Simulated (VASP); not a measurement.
Output of a VASP run:

**OUTCAR**
```
 ion  position               nearest neighbor table
   1  0.250  0.250  0.250-   3 2.68   3 2.68   3 2.68   3 2.68   2 3.10   2 3.10   2 3.10   2 3.10
                             2 3.10   2 3.10
   2  0.750  0.750  0.750-   3 2.68   3 2.68   3 2.68   3 2.68   1 3.10   1 3.10   1 3.10   1 3.10
                             1 3.10   1 3.10
   3  0.000  0.000  0.000-   2 2.68   2 2.68   2 2.68   1 2.68   2 2.68   1 2.68   1 2.68   1 2.68
  LATTYP: Found a face centered cubic cell.
 ALAT       =     6.1914489386
 Subroutine PRICEL returns:
 Original cell was already a primitive cell.
 Subroutine GETGRP returns: Found 48 space group operations
The static configuration has the point symmetry O_h .
The dynamic configuration has the point symmetry O_h .
 Subroutine INISYM returns: Found 48 space group operations
 Subroutine IBZKPT returns following result:
 Found     35 irreducible k-points:

 Following reciprocal coordinates:
            Coordinates               Weight
  0.000000  0.000000  0.000000      1.000000
  0.111111  0.000000  0.000000      8.000000
  0.222222  0.000000  0.000000      8.000000
  0.333333  0.000000  0.000000      8.000000
  0.444444  0.000000  0.000000      8.000000
  0.111111  0.111111  0.000000      6.000000
  0.222222  0.111111  0.000000     24.000000
  0.333333  0.111111  0.000000     24.000000
  0.444444  0.111111  0.000000     24.000000
 -0.444444  0.111111  0.000000     24.000000
 -0.333333  0.111111  0.000000     24.000000
 -0.222222  0.111111  0.000000     24.000000
 -0.111111  0.111111  0.000000     12.000000
  0.222222  0.222222  0.000000      6.000000
  0.333333  0.222222  0.000000     24.000000
  0.444444  0.222222  0.000000     24.000000
 -0.444444  0.222222  0.000000     24.000000
 -0.333333  0.222222  0.000000     24.000000
 -0.222222  0.222222  0.000000     12.000000
  0.333333  0.333333  0.000000      6.000000
  0.444444  0.333333  0.000000     24.000000
 -0.444444  0.333333  0.000000     24.000000
 -0.333333  0.333333  0.000000     12.000000
  0.444444  0.444444  0.000000      6.000000
 -0.444444  0.444444  0.000000     12.000000
  0.333333  0.222222  0.111111     24.000000
  0.444444  0.222222  0.111111     48.000000
 -0.444444  0.222222  0.111111     48.000000
  0.444444  0.333333  0.111111     24.000000
 -0.444444  0.333333  0.111111     48.000000
 -0.333333  0.333333  0.111111     48.000000
 -0.222222  0.333333  0.111111     24.000000
 -0.444444  0.444444  0.111111     24.000000
 -0.333333  0.444444  0.111111     24.000000
 -0.333333  0.444444  0.222222     24.000000
   k-points           NKPTS =     35   k-points in BZ     NKDIM =     35   number of bands    NBANDS=     13
   number of dos      NEDOS =    301   number of ions     NIONS =      3
   total plane-waves  NPLWV =  32768
   dimension x,y,z NGX =    32 NGY =   32 NGZ =   32
   dimension x,y,z NGXF=    64 NGYF=   64 NGZF=   64
   ions per type =               2   1
   PREC   = accura    normal or accurate (medium, high low for compatibility)
   ISTART =      0    job   : 0-new  1-cont  2-samecut
   ICHARG =      2    charge: 1-file 2-atom 10-const
   ISPIN  =      1    spin polarized calculation?
   LNONCOLLINEAR =      F non collinear calculations
   LSORBIT =      F    spin-orbit coupling
   INIWAV =      1    electr: 0-lowe 1-rand  2-diag
   ENCUT  =  500.0 eV  36.75 Ry    6.06 a.u.   7.98  7.98  7.98*2*pi/ulx,y,z
   NELM   =    100;   NELMIN=  2; NELMDL= -5     # of ELM steps
   EDIFF  = 0.1E-05   stopping-criterion for ELM
   LREAL  =      F    real-space projection
   NLSPLINE    = F    spline interpolate recip. space projectors
   LMAXMIX     =    4 max onsite mixed and CHGCAR
   VOSKOWN=      0    Vosko Wilk Nusair interpolation
   EDIFFG = -.2E-01   stopping-criterion for IOM
   NSW    =     40    number of steps for IOM
   NBLOCK =      1;   KBLOCK =     40    inner block; outer block
   IBRION =      2    ionic relax: 0-MD 1-quasi-New 2-CG
   NFREE  =      1    steps in history (QN), initial steepest desc. (CG)
   ISIF   =      3    stress and relaxation
...
```

File OSZICAR:
```
       N       E                     dE             d eps       ncg     rms          rms(c)
DAV:   1     0.795390277639E+02    0.79539E+02   -0.90523E+03   950   0.233E+03
DAV:   2     0.371759789688E+00   -0.79167E+02   -0.76493E+02   925   0.428E+02
DAV:   3    -0.943857975088E+01   -0.98103E+01   -0.97626E+01  1145   0.101E+02
DAV:   4    -0.969757306917E+01   -0.25899E+00   -0.25893E+00  1050   0.175E+01
DAV:   5    -0.970318913246E+01   -0.56161E-02   -0.56159E-02  1151   0.273E+00    0.348E+00
DAV:   6    -0.927212064132E+01    0.43107E+00   -0.54352E-01  1110   0.382E+00    0.181E+00
DAV:   7    -0.917104296815E+01    0.10108E+00   -0.29971E-01  1110   0.396E+00    0.499E-01
DAV:   8    -0.916953686319E+01    0.15061E-02   -0.15030E-02  1090   0.212E+00    0.118E-01
DAV:   9    -0.916929252440E+01    0.24434E-03   -0.10346E-03  1155   0.645E-01    0.240E-02
DAV:  10    -0.916928729063E+01    0.52338E-05   -0.53880E-05  1025   0.728E-02    0.706E-03
DAV:  11    -0.916928912621E+01   -0.18356E-05   -0.59055E-06  1085   0.337E-02    0.329E-03
DAV:  12    -0.916928906646E+01    0.59743E-07   -0.11949E-06   635   0.138E-02
   1 F= -.73175648E+01 E0= -.73176599E+01  d E =-.731756E+01
```

File OUTCAR:
```
------------------------ aborting loop because EDIFF is reached ----------------------------------------
  FORCE on cell =-STRESS in cart. coord.  units (eV):
  Direction    XX          YY          ZZ          XY          YZ          ZX
  --------------------------------------------------------------------------------------
  Total        1.8714697      1.8714697      1.8714697      0.0000000      0.0000000      0.0000000
  in kB       50.5331628     50.5331628     50.5331628      0.0000000      0.0000000      0.0000000
  external PRESSURE =       0.5331628 kB  Pullay stress =      50.0000000 kB
  volume of cell :       59.34
      direct lattice vectors                 reciprocal lattice vectors
     0.000000000  3.095724469  3.095724469    -0.161513082  0.161513082  0.161513082
     3.095724469  0.000000000  3.095724469     0.161513082 -0.161513082  0.161513082
     3.095724469  3.095724469  0.000000000     0.161513082  0.161513082 -0.161513082
  FREE ENERGIE OF THE ION-ELECTRON SYSTEM (eV)
  ---------------------------------------------------
  free  energy   TOTEN  =        -9.1692890665 eV

  energy  without entropy=       -9.1695744250  energy(sigma->0) =       -9.16938419
  enthalpy is  TOTEN    =        -7.3175648021 eV   P V=        1.8517242643

 reached required accuracy - stopping structural energy minimisation
```
(Selected blocks of OUTCAR.)

File POSCAR:
```
Mg2Ge
1
   -0.0000000000     3.0957244693     3.0957244693
    3.0957244693     0.0000000000     3.0957244693
    3.0957244693     3.0957244693     0.0000000000
Mg Ge
2 1
Direct
  0.2500000000   0.2500000000   0.2500000000
  0.7500000000   0.7500000000   0.7500000000
  0.0000000000   0.0000000000   0.0000000000
```

Task: Reconstruct the remaining input files.

Result: One answer among several that fit: the input of the run itself, PBEsol GGA, plane waves, VASP's PBE PAW potentials (set 64).

**INCAR**
```
# general
SYSTEM  = Mg2Ge
PREC    = Accurate
ENCUT   = 500
LREAL   = .False.
LASPH   = .True.

# electronic loop
EDIFF   = 1E-6
NELM    = 100
ALGO    = Normal
LMAXMIX = 4

# smearing
ISMEAR  = 1
SIGMA   = 0.1

# functional
GGA     = PS

# ions
IBRION  = 2
NSW     = 40
ISIF    = 3
EDIFFG  = -0.02
PSTRESS = 50

# output
LWAVE   = .False.
LCHARG  = .False.
```

### KPOINTS
```
Automatic mesh
0
Gamma
9 9 9
0 0 0
```

POTCAR, in this order: Mg Ge_d (PBE.64 set). Program: vasp_std.

The compound is Mg2Ge in the antifluorite structure. It was relaxed first under an external pressure of 5 GPa.
